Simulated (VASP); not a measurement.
A run of VASP 6.6.1 is set up as follows.

File INCAR:

```
PREC     = Accurate       # precision mode
ENCUT    = 520            # plane-wave cutoff, eV
EDIFF    = 1E-7           # SCF threshold, eV
ISMEAR   = 0              # smearing method
SIGMA    = 0.1            # smearing width, eV
LREAL    = False          # projectors in reciprocal space
LASPH    = True           # aspherical terms in the spheres
NELM     = 100            # most SCF steps
ALGO     = Normal         # electronic algorithm
ISIF     = 2              # what is computed and relaxed
LWAVE    = False          # write WAVECAR
LCHARG   = True           # write CHGCAR
GGA      = PE             # functional
LELF     = True           # ELF
LVHAR    = True         
NBANDS   = 22             # bands
```

File KPOINTS:

```
Automatic mesh
0
Gamma
  4 4 4
```

Contents of POSCAR:

```
As3Ru
1.0
    0.0000000000      3.5047650480      3.5047650480
    3.5047650480      0.0000000000      3.5047650480
    3.5047650480      3.5047650480      0.0000000000
As Ru
3 1
Direct
    0.5000000000      0.5000000000      0.5000000000
    0.2500000000      0.2500000000      0.2500000000
    0.7500000000      0.7500000000      0.7500000000
    0.0000000000      0.0000000000      0.0000000000
```

Potentials or basis: VASP PAW PBE potentials, release 64 (As, Ru_pv).

The run is started by

```console
$ cat potpaw_PBE.64/As/POTCAR potpaw_PBE.64/Ru_pv/POTCAR > POTCAR
$ mpirun -np 1 vasp_std > vasp.out
```

**Question.** Predict the band gap on the k mesh.

**Answer.** None (metal or under the smearing width).

**Question.** Estimate the pressure.

**Answer.** -18.3 GPa.

Caveat: the k mesh is coarse (spacing up to 0.39 Å⁻¹), so the values aren't converged; so large a pressure means that the cell lies far from this level's equilibrium, or that cutoff or potentials fall short.

The PBE single point behind this (4 atoms in its input) took 29 s of wall time on one MPI rank of Intel Xeon Platinum 8488C (Sapphire Rapids). The host was shared with other jobs, which can slow a run.
